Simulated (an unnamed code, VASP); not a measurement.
**CF in two plane-wave programs**

Wanted: the spread between two codes on one cell, functional and k mesh. The structure shown is the start of the unnamed-code relaxation below; VASP solves that cell, so the two are compared at the walk's first step.

Main program and level: unnamed code; plane waves, with VASP 6.6.1 beside it; PBEsol with D3(BJ).

### Step 1. Starting point

The cell holds 4 atoms: 2 C and 2 F. Cell: a = 2.610 Å, b = 2.610 Å, c = 33.700 Å, α = 90.0°, β = 90.0°, γ = 120.0°. Vacuum lies along c.

### Step 2. The unnamed code: relaxation, PBEsol with D3(BJ)

The unnamed code runs on its PAW soft_1 files.

The two programs are compared at the cell with which this relaxation starts, whose forces are those of its first step.

input.yaml reads:

```yaml
crystal:
  lattice:
    - [2.61, 0.0, 0.0]
    - [-1.305, 2.2603263039, 0.0]
    - [0.0, 0.0, 33.7]
  atoms:
    - { symbol: C, position: [0.3333333333, 0.6666666667, 0.5074183976] }
    - { symbol: C, position: [0.6666666667, 0.3333333333, 0.4925816024] }
    - { symbol: F, position: [0.3333333333, 0.6666666667, 0.5483679525] }
    - { symbol: F, position: [0.6666666667, 0.3333333333, 0.4516320475] }
  periodic: [true, true, false]
kpoints:
  mp_grid: { grid: [9, 9, 1] }
hamiltonian:
  xc: pbesol
  dispersion: d3bj
  pseudopotentials: { kind: paw, paw: { folder: soft_1 }, xc_functional: pbe }
scf:
  occupations: { method: fermi_dirac, width: 0.02 }
relax:
  f_tol: 0.01
  max_steps: 100
  cell: {}
```

Command:

```
dft run input.yaml --threads 8 --pin off --max-ram 17510MiB --backend cpu --events-out ev --progress --plain --runs-dir out
```

Numbers of over 12 decimals in the logs are rounded to 6 here.

Log:

```text
Engine: dft, aarch64-unknown-linux-gnu
Pseudopotentials: kind: paw
Pseudopotential: C, paw, valence charge 4, recommended cutoff 420 eV (normal), soft_1/C.paw
Pseudopotential: F, paw, valence charge 7, recommended cutoff 420 eV (normal), soft_1/F.paw
Functional definition: PBEsol
  exchange = pbesol_x
  correlation = pbesol_c
Crystal: 4 atoms, lattice volume = 198.812 Å³
Basis set: ecut = 420 eV, 3995 PW (Γ), exchange–correlation on 36×36×480 points (8 copies of the dense FFT grid, shifted against one another)
Bands: 15, of which v1, the nominal top of the filled ones, is band 11 counted from 1 (10 counted from 0)
Symmetry: 12 space group operations
Space group: P-3m1 (ITA 164), of the structure as read, at distance tolerance 5.8e-5 Å
k-points: 12 of 81
Non-local potential: C, projectors of the file, l = 0: 2, l = 1: 2, l = 2: 1
Non-local potential: F, projectors of the file, l = 0: 2, l = 1: 2, l = 2: 1
PAW form: soft (Blöchl's): semilocal exchange-correlation on the pseudo side does not see the compensation charge
PAW frozen core: C, regenerated for the run's functional, and the local potential with it (the file was generated under x = pbe(κ = 0.804, μ = 0.219515), c = pbe(β = 0.066725))
PAW frozen core: F, regenerated for the run's functional, and the local potential with it (the file was generated under x = pbe(κ = 0.804, μ = 0.219515), c = pbe(β = 0.066725))
PAW one-centre angular grid: C, 110 points (default); XC on 64 Gauss nodes
PAW one-centre angular grid: F, 110 points (default); XC on 64 Gauss nodes
Initial density: superposition of atomic densities (neutral atoms: chi_scale 0, normalization atom)
Initial wavefunctions: pseudopotential atomic-orbital guess
Functional: x = pbesol(κ = 0.804, μ = 0.123457), c = pbesol(β = 0.046)
SCF iter   1: F=—  HF=-2093.115463 eV  |F-HF|=—  |Δ(HF+E_count)|=         —  Δρ=5.07e-2  dr2=2.22e0  ethr=3.10e-3  ⟨swp⟩=10.7  Hψ=1513  notcnv=0
preconditioner: auto → Resta (q_TF=auto, 1.890 Å⁻¹)  ε∞=1.4  [insulator: Δε(μ)=3.599 eV  Ē_g=18.542 eV  σ=0.020 eV  W_gap=1.00  n_scr=20 (ndim 8)  ℏωp=12.4 eV  f_vac=0.815  D(μ)=0.00/eV (n_scr^D=0)  ε∞_Penn≈1.4  vacuum switching on, ρ_ref=2.5e-2 e/Å³]
SCF iter   2: F=—  HF=-2092.524471 eV  |F-HF|=—  |Δ(HF+E_count)|=   5.91e-1  Δρ=2.42e-2  dr2=4.23e-1  ethr=3.10e-3  ⟨swp⟩=2.9  Hψ=472  notcnv=0
SCF iter   3: F=—  HF=-2092.438989 eV  |F-HF|=—  |Δ(HF+E_count)|=   8.55e-2  Δρ=1.00e-2  dr2=1.17e-1  ethr=1.92e-3  ⟨swp⟩=3.9  Hψ=568  notcnv=0
SCF iter   4: F=—  HF=-2092.414676 eV  |F-HF|=—  |Δ(HF+E_count)|=   2.43e-2  Δρ=1.16e-3  dr2=1.03e-3  ethr=5.30e-4  ⟨swp⟩=3.2  Hψ=430  notcnv=0
SCF iter   5: F=—  HF=-2092.414570 eV  |F-HF|=—  |Δ(HF+E_count)|=   1.06e-4  Δρ=1.84e-4  dr2=2.78e-5  ethr=4.69e-6  ⟨swp⟩=3.5  Hψ=522  notcnv=0
SCF iter   6: F=—  HF=-2092.414630 eV  |F-HF|=—  |Δ(HF+E_count)|=   6.00e-5  Δρ=3.89e-5  dr2=1.16e-6  ethr=1.26e-7  ⟨swp⟩=3.2  Hψ=395  notcnv=0
SCF iter   7: F=-2092.414632 eV  HF=-2092.414632 eV  |F-HF|=9.94e-9  |Δ(HF+E_count)|=   1.66e-6  Δρ=6.78e-6  dr2=3.85e-8  ethr=4.55e-10  ⟨swp⟩=7.3  Hψ=972  notcnv=0
SCF 1 converged in 7 iterations: F = -2092.414632 eV  dr2 = 3.85e-8
  greatest PAW one-centre occupation: 0.932 electrons in one spin orbital (limit 2), on the F atom at site 3 (counted from 0), in its partial waves of l = 0
relax step   1: F+E_penalty+E_count = -2092.41463203 eV  Δ(F+E_penalty+E_count) = +0.000e0 eV  max|allowed force component| = 7.319e-1 eV/Å  Δτ_max = 0.0000 Å  P = -3.333 N/m  Ω = 198.812 Å³  fix = [c, alpha, beta]  reactions: c -0.000 N/m  (7 SCF iters, dr2 threshold 1.00e-7 eV, accepted)
[...]
relax step   4: F+E_penalty+E_count = -2092.44759645 eV  Δ(F+E_penalty+E_count) = +2.294e-4 eV  max|allowed force component| = 8.393e-3 eV/Å  Δτ_max = 0.0006 Å  P = -0.006 N/m  Ω = 194.189 Å³  energy of the carried Pulay correction = +3.972e-3 eV  fix = [c, alpha, beta]  reactions: c -0.000 N/m  (4 SCF iters, dr2 threshold 9.90e-8 eV, accepted)
[...]
relax step   5: F+E_penalty+E_count = -2092.44424743 eV  Δ(F+E_penalty+E_count) = +3.349e-3 eV  max|allowed force component| = 8.010e-3 eV/Å  Δτ_max = 0.0000 Å  P = -0.156 N/m  Ω = 194.189 Å³  fix = [c, alpha, beta]  reactions: c -0.000 N/m  stress off target by 1.56e-1 N/m on what of the cell is left free  SCF on the basis re-selected at this cell (its energy is not comparable with the rows above)  (6 SCF iters)
[...]
relax step   6: F+E_penalty+E_count = -2092.44446449 eV  Δ(F+E_penalty+E_count) = -2.171e-4 eV  max|allowed force component| = 1.662e-3 eV/Å  Δτ_max = 0.0002 Å  P = -0.002 N/m  Ω = 193.974 Å³  energy of the carried Pulay correction = +1.836e-4 eV  fix = [c, alpha, beta]  reactions: c -0.000 N/m  (4 SCF iters, dr2 threshold 3.47e-8 eV, accepted)
[...]
relax step   7: F+E_penalty+E_count = -2092.44428437 eV  Δ(F+E_penalty+E_count) = +1.801e-4 eV  max|allowed force component| = 1.580e-3 eV/Å  Δτ_max = 0.0000 Å  P = -0.007 N/m  Ω = 193.974 Å³  fix = [c, alpha, beta]  reactions: c -0.000 N/m  stress off target by 6.96e-3 N/m on what of the cell is left free  SCF on the basis re-selected at this cell (its energy is not comparable with the rows above)  (5 SCF iters)
basis re-selected at this cell: Δ(F+E_penalty+E_count) = +1.801e-4 eV, ΔP = -0.005 N/m vs the last step (what re-selecting the basis moved, of the pressure what is left beyond the Pulay correction that the steps carried, after the strain that the cell walked since its last selection, with what the two solves' SCF thresholds leave and, on support functions, any second-order correction that the steps lacked; it is no m [...]
SCF converged after 5 iterations
Free energy (F): -2092.444284 eV
Harris-Foulkes:  -2092.444284 eV  (|F-HF|=4.00e-11)
Internal energy: -2092.444284 eV  (E = F + TS)
E sigma→0 (E₀):  -2092.444284 eV
Fermi energy:    -6.025870 eV
--- Per-component energies (eV) ---
  E_band       = -382.907273
  E_kinetic    = 569.238139
  E_local      = -53533.021841  (includes V_loc(G=0)·N_el)
  E_nonlocal   = 220.916060
  E_hartree    = 26414.772081
  E_xc         = -243.900013
  E_vxc        = -309.773184  (∫ρ·V_xc dr)
  E_paw        = -587.471641  (= ΣΔE_a)
  E_vpaw       = -159.812014  (= ΣTr[D̂ρ^β])
  E_aug_tail   = 0.001392  (compensation charges beyond the density's cutoff)
  E_ewald      = 25067.059886
  E_disp       = -0.165433  (pairwise vdW)
  E_core_change = 0.127086  (= ΣΔE_core)
  E_smearing   = -0.000000  (= −TS)
  E_closure    = -0.000000  (closes the sum)
  Σ components = -2092.444284   (vs F -2092.444284, Δ=0.00e0)
--- Forces (eV/Å), atoms counted from 1 ---
  atom   1  C      0.00000000    -0.00000000    -0.00158026
  atom   2  C     -0.00000000     0.00000000     0.00158026
  atom   3  F     -0.00000000     0.00000000     0.00115448
  atom   4  F      0.00000000    -0.00000000    -0.00115448
  max |Σ_I F_I| component: 4.63e-18 eV/Å
--- 2D stress c σ (N/m, compression-positive) ---
       -0.006964       0.000000      -0.000000
        0.000000      -0.006964      -0.000000
       -0.000000      -0.000000      -0.000000
  P = ½ c Tr σ = -0.0070 N/m
--- Relaxed structure (5 steps of the walk, 5 accepted, 2 SCFs on fresh bases) ---
  F+E_penalty+E_count = -2092.44428437 eV   max|allowed force component| = 1.580e-3 eV/Å   (the final SCF, on the basis selected at the relaxed cell)
  cell:  # Å, volume = 193.9736 Å³
    - [2.578048, 0, 0]
    - [-1.289024, 2.232655, 0]
    - [0, 0, 33.7]
  atoms:
    - { symbol: C, position: [0.333333, 0.666667, 0.507321] }
    - { symbol: C, position: [0.666667, 0.333333, 0.492679] }
    - { symbol: F, position: [0.333333, 0.666667, 0.547780] }
    - { symbol: F, position: [0.666667, 0.333333, 0.452220] }
```

Wall time 3.5 s (8 threads of Arm Neoverse V1, shared host); peak memory 0.49 GiB.

In the SCF lines HF is the Harris–Foulkes energy and dr2 the Hartree energy of the density residual, in eV; the loop may stop once dr2 is under the threshold and the program's other checks hold. Hψ counts applications of the Hamiltonian.

### Step 3. VASP: single point, PBEsol with D3(BJ), start cell

The same cell, functional, mesh and smearing now go to VASP, with its own data sets.

Lines of VASP's logs that name or quote its potential files are left out.

INCAR reads:

```
SYSTEM = CF
PREC = Accurate
ENCUT = 520
EDIFF = 1E-06
NELM = 120
ISMEAR = -1
SIGMA = 0.02
LREAL = .FALSE.
ALGO = Normal
GGA = PS
IVDW = 12
NBANDS = 17
LORBIT = 11
LWAVE = .FALSE.
LCHARG = .FALSE.
ISIF = 2
LDIPOL = .TRUE.
IDIPOL = 3
DIPOL = 0.5 0.5 0.5
LVHAR = .TRUE.
LASPH = .TRUE.
GGA_COMPAT = .FALSE.
EFERMI = MIDGAP
NELMDL = -8
KPAR = 2
```

POSCAR reads:

```
CF
1.0
    2.6100000000      0.0000000000      0.0000000000
   -1.3050000000      2.2603260000      0.0000000000
    0.0000000000      0.0000000000     33.7000000000
C F
2 2
Direct
    0.3333333333      0.6666666667      0.5074183976
    0.6666666667      0.3333333333      0.4925816024
    0.3333333333      0.6666666667      0.5483679525
    0.6666666667      0.3333333333      0.4516320475
```

KPOINTS reads:

```
Automatic mesh
0
Gamma
9 9 1
0 0 0
```

Potentials, in the order of the species: C and F (PBE family, release 64).

Command:

```
mpirun -np 2 vasp_std
```

Log:

```text
[banner, memory and clock lines left out]
running    2 mpi-ranks, on    1 nodes
 distrk:  each k-point on    1 cores,    2 groups
 distr:  one band on    1 cores,    1 groups

 POSCAR found type information on POSCAR C F
 POSCAR found :  2 types and       4 ions
|                                                                             |
|               ----> ADVICE to this user running VASP <----                  |
|                                                                             |
|     You enforced a specific xc type in the INCAR file but a different       |
|     [... a line on the potential file left out ...]
|     I HOPE YOU KNOW WHAT YOU ARE DOING!                                     |
|                                                                             |

 LDA part: xc-table for (Slater+PW92), standard interpolation
 POSCAR, INCAR and KPOINTS ok, starting setup
 FFT: planning ... GRIDC
 FFT: planning ... GRID_SOFT
 FFT: planning ... GRID
 WAVECAR not read
 entering main loop
       N       E                     dE             d eps       ncg     rms          rms(c)
DAV:   1     0.173302848040E+03    0.17330E+03   -0.98162E+03   488   0.983E+02
DAV:   2    -0.112752972779E+02   -0.18458E+03   -0.17023E+03   618   0.221E+02
DAV:   3    -0.273475401612E+02   -0.16072E+02   -0.16046E+02   559   0.856E+01
DAV:   4    -0.275140702781E+02   -0.16653E+00   -0.16639E+00   579   0.966E+00
DAV:   5    -0.275162773609E+02   -0.22071E-02   -0.22020E-02   550   0.103E+00
DAV:   6    -0.275163372563E+02   -0.59895E-04   -0.59864E-04   541   0.154E-01
DAV:   7    -0.275163392788E+02   -0.20224E-05   -0.20222E-05   565   0.246E-02
DAV:   8    -0.275163393657E+02   -0.86915E-07   -0.86934E-07   558   0.469E-03    0.762E+00
DAV:   9    -0.268055491535E+02    0.71079E+00   -0.12485E+00   558   0.109E+01    0.417E+00
DAV:  10    -0.266614254506E+02    0.14412E+00   -0.26589E-01   531   0.469E+00    0.141E+00
DAV:  11    -0.266598187233E+02    0.16067E-02   -0.51602E-02   552   0.202E+00    0.299E-01
DAV:  12    -0.266591084995E+02    0.71022E-03   -0.56170E-03   568   0.839E-01    0.130E-01
DAV:  13    -0.266590146591E+02    0.93840E-04   -0.15477E-03   587   0.340E-01    0.219E-02
DAV:  14    -0.266590329914E+02   -0.18332E-04   -0.66869E-05   519   0.750E-02    0.958E-03
DAV:  15    -0.266590626059E+02   -0.29615E-04   -0.74761E-06   534   0.253E-02    0.367E-03
DAV:  16    -0.266590812850E+02   -0.18679E-04   -0.16562E-06   523   0.996E-03    0.196E-03
DAV:  17    -0.266591117917E+02   -0.30507E-04   -0.21900E-06   544   0.974E-03    0.122E-03
DAV:  18    -0.266591239286E+02   -0.12137E-04   -0.50430E-07   522   0.424E-03    0.101E-03
DAV:  19    -0.266591327726E+02   -0.88440E-05   -0.53029E-07   528   0.375E-03    0.483E-04
DAV:  20    -0.266591352279E+02   -0.24553E-05   -0.56292E-08   509   0.141E-03    0.366E-04
DAV:  21    -0.266591367607E+02   -0.15328E-05   -0.34539E-08   475   0.129E-03    0.163E-04
DAV:  22    -0.266591373745E+02   -0.61376E-06   -0.62459E-09   468   0.600E-04
   1 F= -.26820082E+02 E0= -.26820082E+02  d E =0.000000E+00
```

From OUTCAR (step 3):

```text
ion  position               nearest neighbor table
   1  0.333  0.667  0.507-   3 1.38   2 1.59   2 1.59   2 1.59
   2  0.667  0.333  0.493-   4 1.38   1 1.59   1 1.59   1 1.59
   3  0.333  0.667  0.548-   1 1.38
   4  0.667  0.333  0.452-   2 1.38

  LATTYP: Found a hexagonal cell.
 ALAT       =     2.6100000000
 C/A-ratio  =    12.9118773946

 Subroutine GETGRP returns: Found 12 space group operations
 (whereof 12 operations were pure point group operations)

The static configuration has the point symmetry D_3d.

 Found     12 irreducible k-points:

   k-points           NKPTS =     12   k-points in BZ     NKDIM =     12   number of bands    NBANDS=     17

   dimension x,y,z NGX =    20 NGY =   20 NGZ =  252
   dimension x,y,z NGXF=    40 NGYF=   40 NGZF=  504

   ENCUT  =  520.0 eV  38.22 Ry    6.18 a.u.   4.85  4.85 62.66*2*pi/ulx,y,z

   NELECT =      22.0000    total number of electrons

 k-points in reciprocal lattice and weights: Automatic mesh
   0.00000000  0.00000000  0.00000000       0.012
   0.11111111  0.00000000  0.00000000       0.074
   0.22222222  0.00000000  0.00000000       0.074
   0.33333333  0.00000000  0.00000000       0.074
   0.44444444  0.00000000  0.00000000       0.074
   0.11111111  0.11111111  0.00000000       0.074
   0.22222222  0.11111111  0.00000000       0.148
   0.33333333  0.11111111  0.00000000       0.148
   0.44444444  0.11111111  0.00000000       0.074
   0.22222222  0.22222222  0.00000000       0.074
   0.33333333  0.22222222  0.00000000       0.148
   0.33333333  0.33333333  0.00000000       0.025

 dipolmoment           0.000000      0.000000      0.000000 electrons x Angstroem

 average (electrostatic) potential at core
       1 -62.1238       2 -62.1238       3 -85.6150       4 -85.6150

 E-fermi :  -4.6126

 k-point     1 :       0.0000    0.0000    0.0000
  band No.  band energies     occupation
    ...
      7     -10.3034      2.00000
      8      -9.1731      2.00000
      9      -9.1731      2.00000
     10      -6.1116      2.00000
     11      -6.1116      2.00000
     12      -3.1137      0.00000
     13       1.1394      0.00000
     14       1.1394      0.00000
     15       1.4608      0.00000
     16       1.5644      0.00000
    ...

 k-point     2 :       0.1111    0.0000    0.0000
  band No.  band energies     occupation
    ...
      7     -10.5600      2.00000
      8      -9.3903      2.00000
      9      -9.2189      2.00000
     10      -6.8690      2.00000
     11      -6.3866      2.00000
     12      -2.5223      0.00000
     13       1.2156      0.00000
     14       1.8227      0.00000
     15       1.9158      0.00000
     16       1.9601      0.00000
    ...

 k-point     3 :       0.2222    0.0000    0.0000
  band No.  band energies     occupation
    ...
      7     -11.1573      2.00000
      8      -9.8949      2.00000
      9      -9.3524      2.00000
     10      -8.2355      2.00000
     11      -6.8899      2.00000
     12      -1.6575      0.00000
     13       1.4112      0.00000
     14       2.8193      0.00000
     15       3.0718      0.00000
     16       3.1565      0.00000
    ...

 Edisp (eV)   -0.16094

  Total      -1.26518    -1.26518    -1.37304     0.00000     0.00000    -0.00000
  in kB     -10.19580   -10.19580   -11.06499     0.00000     0.00000    -0.00000
  external pressure =      -10.49 kB  Pullay stress =        0.00 kB

  energy-cutoff  :      520.00
  volume of cell :      198.81
      direct lattice vectors                 reciprocal lattice vectors
     2.610000000  0.000000000  0.000000000     0.383141762  0.221207029  0.000000000
    -1.305000000  2.260326000  0.000000000     0.000000000  0.442414059  0.000000000
     0.000000000  0.000000000 33.700000000     0.000000000  0.000000000  0.029673591

 POSITION                                       TOTAL-FORCE (eV/Angst)
 -----------------------------------------------------------------------------------
     -0.00000      1.50688     17.10000         0.000000     -0.000000     -0.212946
      1.30500      0.75344     16.60000        -0.000000      0.000000      0.212946
     -0.00000      1.50688     18.48000         0.000000      0.000000     -0.352858
      1.30500      0.75344     15.22000        -0.000000      0.000000      0.352858
 -----------------------------------------------------------------------------------
    total drift:                                0.000000     -0.000000      0.000000

  FREE ENERGIE OF THE ION-ELECTRON SYSTEM (eV)
  ---------------------------------------------------
  free  energy   TOTEN  =       -26.8200821191 eV

  energy  without entropy=      -26.8200821191  energy(sigma->0) =      -26.82008212

 vacuum level on the upper side and lower side of the slab         1.692         1.692

 total charge
# of ion       s       p       d       tot
------------------------------------------
    1        0.819   1.610   0.000   2.428
    2        0.819   1.610   0.000   2.428
    3        1.751   4.349   0.000   6.100
    4        1.751   4.349   0.000   6.100
--------------------------------------------------
tot          5.139  11.917   0.000  17.056

[... 3 further parts left out ...]
```

### Step 4. Side by side

Known differences besides the potentials themselves: the unnamed code cuts the interaction across the vacuum, VASP repeats the sheet with a dipole correction (LDIPOL); the cutoff is 420 eV in the unnamed code and 520 eV in VASP; the unnamed code makes its cores anew for this functional, VASP keeps those of its PBE data sets. Total energies have different zeros and are not compared.

Forces (eV/Å; atoms numbered as in POSCAR):

| atom | unnamed code x, y, z | VASP x, y, z |
| --- | --- | --- |
| C1 | 0.000, 0.000, 0.114 | 0.000, 0.000, -0.213 |
| C2 | 0.000, 0.000, -0.114 | 0.000, 0.000, 0.213 |
| F3 | 0.000, 0.000, -0.732 | 0.000, 0.000, -0.353 |
| F4 | 0.000, 0.000, 0.732 | 0.000, 0.000, 0.353 |

The forces differ by 204 meV/Å r.m.s., which is 121.4 % of the r.m.s. force of 0.168 eV/Å (both taken over all components). Where the cell holds vacuum, a pressure given here is an average over it and none of the material.

### Step 5. Outcome

```json
{
 "r.m.s. force difference (single point, PBEsol with D3(BJ), start cell)": "204 meV/Å"
}
```

The r.m.s. force difference is 204 meV/Å (single point, PBEsol with D3(BJ), start cell), beyond the 12 meV/Å picked in this series as the mark of a large difference. What causes the difference of the single point, PBEsol with D3(BJ), start cell pair stays open here. Such differences can come from data sets, numerical settings and the points named under the comparisons, not from the functional's error against experiment.

[Lines on the potential files, build, host, timing and source positions are cut from VASP's logs without a mark.]

[Logs are printed without paths, hosts, clocks, repeated set-up lines and the standing remarks that a program may print on its own settings, such as how far it seeks lower states.]

[Hosts, paths, dates, database ids (printed as entryN), source tags and the programs' standing remarks are cut or masked in the printed files.]

[VASP runs that did not converge can be left out without a line of their own.]
